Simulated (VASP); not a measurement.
# ZrTiGe2 with RPBE + D3: from relaxation to properties, part 2 of 5

Aim: relax ZrTiGe2, then compute properties on the relaxed cell. The cell is invented: it takes the structure of a Materials Project entry for ZrTiC2 (space group 166 there), with some of its atoms replaced by other elements, volume scaled by an estimate. It may not be a known or stable phase.

VASP 6.6.1, plane waves and PAW; the level of theory is named at each step.

Still holding for the runs below: The k-mesh is coarse for a metal.

So far: Set-up; Rough relaxation of the start cell.

## (2) Rough relaxation of the start cell (continued)

Level of this step: RPBE with D3; plane waves and PAW (Zr_sv, Ge_d, Ti_sv); invented cell (VASP).

Step by step:

```
step  energy less that of the first step (eV)  largest force (eV/Å)  pressure (GPa)  volume (Å³)
   1                                   0.0000                0.2541           24.46        63.96
   2                                  -0.1120                0.3359          -13.40        89.32
   3                                  -0.7608                0.0558           -0.76        75.78
   4                                  -0.7700                0.0399           -0.03        75.37
   5                                  -0.7774                0.0022            0.02        75.36
   6                                  -0.7844                0.0433            0.02        75.34
   7                                  -0.7899                0.1225            0.04        75.26
   8                                  -0.7899                0.1067           -0.04        75.28
   9                                  -0.7900                0.1159            0.02        75.27
  10                                  -0.7911                0.0161           -0.15        75.32
```

```
conventional cell, symmetrised  before   after   change
                         a (Å)   3.572   3.857   +8.0 %
                         b (Å)   3.572   3.857   +8.0 %
                         c (Å)  17.361  17.542   +1.0 %
              volume (Å³/atom)   15.99   18.83  +17.8 %
```

Final coordinates:

```xyz
4
Lattice="1.9283 1.1133 5.8474 -1.9283 1.1133 5.8474 0.0000 -2.2266 5.8474" Properties=species:S:1:pos:R:3 pbc="T T T"
Zr    0.0000    0.0000    0.0000
Ge    0.0000    0.0000    4.2795
Ge    0.0000    0.0000   13.2628
Ti    0.0000    0.0000    8.7711
```

This step gave:

```yaml
electrons: 52
bands: 32
irreducible_k_points: 19
symmetry_operations: 12
free_energy_toten: -28.14 eV
energy_at_zero_smearing: -28.14 eV
fermi_energy: 8.107 eV
pressure: -0.1543 GPa
metallic: yes
scf_cycles_over_all_ionic_steps: 258
```

It ends with a largest force of 0.016 eV/Å and a pressure of -0.15 GPa.

## (3) Relaxing cell and atoms (RPBE + D3)

Properties are meant for the cell that this level of theory prefers, so cell and atoms are relaxed first (ISIF = 3) until forces and stress are small; EDIFFG sets the threshold.

Input file INCAR:

```
SYSTEM = ZrTiGe2
PREC = Accurate
ENCUT = 410
EDIFF = 1E-06
NELM = 100
ISMEAR = -1
SIGMA = 0.05
LREAL = .FALSE.
ALGO = Normal
GGA = RP
IVDW = 11
NBANDS = 32
LORBIT = 11
LWAVE = .FALSE.
LCHARG = .FALSE.
KPAR = 2
IBRION = 2
NSW = 60
ISIF = 3
EDIFFG = -0.01
```

Input file POSCAR:

```
ZrTiGe2
1.0
    1.9282629857      1.1132833963      5.8474275111
   -1.9282629857      1.1132833963      5.8474275111
    0.0000000000     -2.2265657030      5.8474275099
Zr Ge Ti
1 2 1
Direct
    0.0000000000      0.0000000000      0.0000000000
    0.2439552351      0.2439552351      0.2439552351
    0.7560447649      0.7560447649      0.7560447649
    0.5000000000      0.5000000000      0.5000000000
```

Input file KPOINTS:

```
Automatic mesh
0
Gamma
6 6 6
0 0 0
```

PAW data sets: Zr_sv, Ge_d and Ti_sv (PBE family, release 64).

Launch:

```sh
$ mpirun -np 2 vasp_std
```

Output:

```text
[banner, memory and clock lines left out]
running    2 mpi-ranks, on    1 nodes
 distrk:  each k-point on    1 cores,    2 groups
 distr:  one band on    1 cores,    1 groups

 POSCAR found type information on POSCAR ZrGeTi
 POSCAR found :  3 types and       4 ions
 [... a notice as in an earlier step ...]

 LDA part: xc-table for (Slater+PW92), standard interpolation
 POSCAR, INCAR and KPOINTS ok, starting setup
 FFT: planning ... GRIDC
 FFT: planning ... GRID_SOFT
 FFT: planning ... GRID
 WAVECAR not read
 entering main loop
       N       E                     dE             d eps       ncg     rms          rms(c)
DAV:   1     0.541292048722E+03    0.54129E+03   -0.23438E+04  2496   0.333E+03
DAV:   2     0.588872034892E+02   -0.48240E+03   -0.47071E+03  2096   0.780E+02
DAV:   3    -0.231086360862E+02   -0.81996E+02   -0.81095E+02  2840   0.208E+02
DAV:   4    -0.292466450511E+02   -0.61380E+01   -0.61046E+01  2872   0.564E+01
DAV:   5    -0.295099269404E+02   -0.26328E+00   -0.26324E+00  2896   0.104E+01    0.174E+01
DAV:   6    -0.271731523220E+02    0.23368E+01   -0.32251E+01  3008   0.451E+01    0.962E+00
DAV:   7    -0.266391671388E+02    0.53399E+00   -0.23775E+01  2720   0.233E+01    0.584E+00
DAV:   8    -0.261805446964E+02    0.45862E+00   -0.21404E+00  2416   0.792E+00    0.252E+00
DAV:   9    -0.261441623395E+02    0.36382E-01   -0.70940E-01  3016   0.364E+00    0.102E+00
DAV:  10    -0.261437747587E+02    0.38758E-03   -0.47154E-02  2664   0.148E+00    0.301E-01
DAV:  11    -0.261434429177E+02    0.33184E-03   -0.49483E-03  2752   0.428E-01    0.112E-01
DAV:  12    -0.261434554062E+02   -0.12488E-04   -0.44733E-04  2744   0.149E-01    0.161E-02
DAV:  13    -0.261434465969E+02    0.88093E-05   -0.34158E-05  2904   0.435E-02    0.863E-03
DAV:  14    -0.261434462060E+02    0.39087E-06   -0.14564E-06  1712   0.128E-02
   1 F= -.28177907E+02 E0= -.28174987E+02  d E =-.281779E+02
 curvature:   0.00 expect dE= 0.000E+00 dE for cont linesearch  0.000E+00
 trial: gam= 0.00000 g(F)=  0.130E-04 g(S)=  0.115E-02 ort = 0.000E+00 (trialstep = 0.100E+01)
 search vector abs. value=  0.117E-02
 bond charge predicted
       N       E                     dE             d eps       ncg     rms          rms(c)
DAV:   1    -0.261461525053E+02   -0.27059E-02   -0.19023E-01  2352   0.441E+00    0.554E-01
DAV:   2    -0.261428916372E+02    0.32609E-02   -0.18695E-02  2680   0.140E+00    0.306E-01
DAV:   3    -0.261419294809E+02    0.96216E-03   -0.11875E-02  2768   0.640E-01    0.250E-01
DAV:   4    -0.261407892850E+02    0.11402E-02   -0.50555E-03  3376   0.549E-01    0.794E-02
DAV:   5    -0.261407945119E+02   -0.52269E-05   -0.47097E-04  2672   0.179E-01    0.359E-02
DAV:   6    -0.261407966535E+02   -0.21416E-05   -0.36626E-05  3376   0.621E-02    0.239E-02
DAV:   7    -0.261407999365E+02   -0.32830E-05   -0.12648E-05  2680   0.363E-02    0.401E-03
DAV:   8    -0.261408002254E+02   -0.28889E-06   -0.96179E-07  1640   0.113E-02
   2 F= -.28178745E+02 E0= -.28175722E+02  d E =-.837964E-03
[...]
3 F= -.28178978E+02 E0= -.28175820E+02  d E =-.107052E-02
[...]
4 F= -.28179445E+02 E0= -.28176134E+02  d E =-.466901E-03
[...]
5 F= -.28179613E+02 E0= -.28176109E+02  d E =-.635746E-03
[...]
6 F= -.28179613E+02 E0= -.28176117E+02  d E =-.635397E-03
[...]
7 F= -.28179636E+02 E0= -.28176143E+02  d E =-.231426E-04
 trial-energy change:   -0.000023  1 .order   -0.000020   -0.000027   -0.000013
 step:   1.0483(harm=  1.0483)  dis= 0.00110  next Energy=   -28.179639 (dE=-0.258E-04)
 bond charge predicted
       N       E                     dE             d eps       ncg     rms          rms(c)
DAV:   1    -0.261444236540E+02   -0.22348E-03   -0.27856E-03  2392   0.383E-01    0.255E-02
DAV:   2    -0.261444171537E+02    0.65003E-05   -0.70720E-05  2448   0.775E-02    0.127E-02
DAV:   3    -0.261444141224E+02    0.30313E-05   -0.13661E-05  2888   0.338E-02    0.668E-03
DAV:   4    -0.261444136351E+02    0.48729E-06   -0.32567E-06  1968   0.101E-02
   8 F= -.28179648E+02 E0= -.28176159E+02  d E =-.347831E-04
 curvature:  -0.54 expect dE=-0.264E-04 dE for cont linesearch -0.930E-06
 trial: gam= 0.86584 g(F)=  0.834E-05 g(S)=  0.409E-04 ort = 0.935E-05 (trialstep = 0.317E+00)
 search vector abs. value=  0.103E-03
 reached required accuracy - stopping structural energy minimisation
```

Elapsed: 3.3 min, on 2 MPI ranks of Intel Xeon 6975P-C (Granite Rapids), shared host; peak memory 0.62 GiB.

Parts of OUTCAR (step 3):

```text
  LATTYP: Found a trigonal (rhomboedric) cell.
 ALAT       =     6.2569966086
 COS(alpha) =     0.8100537666

The static configuration has the point symmetry D_3d.

 Found     32 irreducible k-points:

   k-points           NKPTS =     32   k-points in BZ     NKDIM =     32   number of bands    NBANDS=     32

   dimension x,y,z NGX =    42 NGY =   42 NGZ =   42
   dimension x,y,z NGXF=    84 NGYF=   84 NGZF=   84

   ENCUT  =  410.0 eV  30.13 Ry    5.49 a.u.  10.33 10.33 10.33*2*pi/ulx,y,z

   NELECT =      52.0000    total number of electrons

 Edisp (eV)   -2.03544

 E-fermi :   8.0783

 k-point     1 :       0.0000    0.0000    0.0000
  band No.  band energies     occupation
    ...
     21       3.1617      2.00000
     22       5.7892      2.00000
     23       5.7892      2.00000
     24       8.0198      1.52593
     25       8.0198      1.52592
     26       8.4575      0.00102
     27       8.7701      0.00000
     28       8.7701      0.00000
     29      10.0787      0.00000
     30      10.0787      0.00000
    ...

 k-point     2 :       0.1667   -0.0000    0.0000
  band No.  band energies     occupation
    ...
     22       5.6317      2.00000
     23       5.9620      2.00000
     24       7.0824      2.00000
     25       7.5306      1.99997
     26       7.6549      1.99958
     27       8.5099      0.00036
     28       8.8447      0.00000
     29       9.7985      0.00000
     30       9.8376      0.00000
     31      10.5916      0.00000
    ...

 Edisp (eV)   -2.03523

  Total      -0.03376    -0.03376    -0.03339    -0.00000    -0.00000     0.00000
  in kB      -0.71827    -0.71827    -0.71044    -0.00000    -0.00000     0.00000
  external pressure =       -0.72 kB  Pullay stress =        0.00 kB

  energy-cutoff  :      410.00
  volume of cell :       75.31
      direct lattice vectors                 reciprocal lattice vectors
     1.918787215  1.107812561  5.904638827     0.260581265  0.150446680  0.056452780
    -1.918787215  1.107812561  5.904638827    -0.260581265  0.150446680  0.056452780
    -0.000000000 -2.215624028  5.904638823     0.000000000 -0.300893359  0.056452808

 POSITION                                       TOTAL-FORCE (eV/Angst)
 -----------------------------------------------------------------------------------
     -0.00000     -0.00000      0.00000         0.000000      0.000000      0.000000
     -0.00000      0.00000      4.32095        -0.000000      0.000000      0.009299
     -0.00000      0.00000     13.39297         0.000000     -0.000000     -0.009299
     -0.00000      0.00000      8.85696        -0.000000     -0.000000      0.000000
 -----------------------------------------------------------------------------------
    total drift:                               -0.000000     -0.000000      0.000000

  FREE ENERGIE OF THE ION-ELECTRON SYSTEM (eV)
  ---------------------------------------------------
  free  energy   TOTEN  =       -28.1796477822 eV

  energy  without entropy=      -28.1726707404  energy(sigma->0) =      -28.17615926

 total charge
# of ion       s       p       d       tot
------------------------------------------
    1        2.147   5.980   1.666   9.793
    2        1.161   1.373  10.006  12.540
    3        1.161   1.373  10.006  12.540
    4        2.156   6.111   1.944  10.211
--------------------------------------------------
tot          6.625  14.837  23.622  45.084

[... 2 parts as in an earlier step ...]

[... 7 further parts left out ...]
```

CONTCAR:

```
ZrTiGe2
   1.00000000000000
     1.9187872154533843    1.1078125613364727    5.9046388265126089
    -1.9187872154533843    1.1078125613364727    5.9046388265126089
    -0.0000000000000000   -2.2156240278054042    5.9046388232830358
  Zr              Ge              Ti
     1     2     1
Direct
     0.0000000000000000    0.0000000000000000    0.0000000000000000
     0.2439297208934972    0.2439297208934972    0.2439297208936087
     0.7560702791065029    0.7560702791065029    0.7560702791063912
     0.5000000000000000    0.5000000000000000    0.5000000000000000
```

Relaxation path:

```
step  energy less that of the first step (eV)  largest force (eV/Å)  pressure (GPa)  volume (Å³)
   1                                   0.0000                0.0116           -0.13        75.32
   2                                  -0.0008                0.0039            0.15        75.15
   3                                  -0.0011                0.0045            0.40        75.00
   4                                  -0.0015                0.0127            0.23        75.13
   5                                  -0.0017                0.0222            0.02        75.29
   6                                  -0.0017                0.0216            0.02        75.28
   7                                  -0.0017                0.0152           -0.06        75.30
   8                                  -0.0017                0.0093           -0.07        75.31
```

```
conventional cell, symmetrised  before   after  change
                         a (Å)   3.857   3.838  -0.5 %
                         b (Å)   3.857   3.838  -0.5 %
                         c (Å)  17.542  17.714  +1.0 %
              volume (Å³/atom)   18.83   18.83  -0.0 %
```

The relaxed structure:

```cif
data_structure
_symmetry_space_group_name_H-M 'P 1'
_symmetry_Int_Tables_number 1
_cell_length_a 6.3066
_cell_length_b 6.3066
_cell_length_c 6.3066
_cell_angle_alpha 35.426
_cell_angle_beta 35.426
_cell_angle_gamma 35.426
_cell_volume 75.31
loop_
_atom_site_label
_atom_site_type_symbol
_atom_site_fract_x
_atom_site_fract_y
_atom_site_fract_z
_atom_site_occupancy
Zr1 Zr 0.00000 0.00000 0.00000 1
Ge2 Ge 0.24393 0.24393 0.24393 1
Ge3 Ge 0.75607 0.75607 0.75607 1
Ti4 Ti 0.50000 0.50000 0.50000 1
```

Numbers from this step:

| Item | Value |
| --- | --- |
| irreducible k-points | 32 |
| free energy (TOTEN) | -28.18 eV |
| energy at zero smearing | -28.18 eV |
| Fermi energy | 8.078 eV |
| pressure | -0.07157 GPa |
| SCF cycles over all ionic steps | 59 |

It ends with a largest force of 0.009 eV/Å and a pressure of -0.07 GPa.

(Continued in part 3 of 5.)

[Lines on the potential files, build, host, timing and source positions are cut from VASP's logs without a mark.]

[Logs are printed without paths, hosts, clocks, repeated set-up lines and the standing remarks that a program may print on its own settings, such as how far it seeks lower states.]

[Hosts, paths, dates, database ids (printed as entryN), source tags and the programs' standing remarks are cut or masked in the printed files.]

[A measured line is paired with the nearest computed mode of its activity, which favours agreement.]

[In band tables of VASP the shares of atoms and orbitals are scaled to a sum of 1 inside the atoms' spheres.]
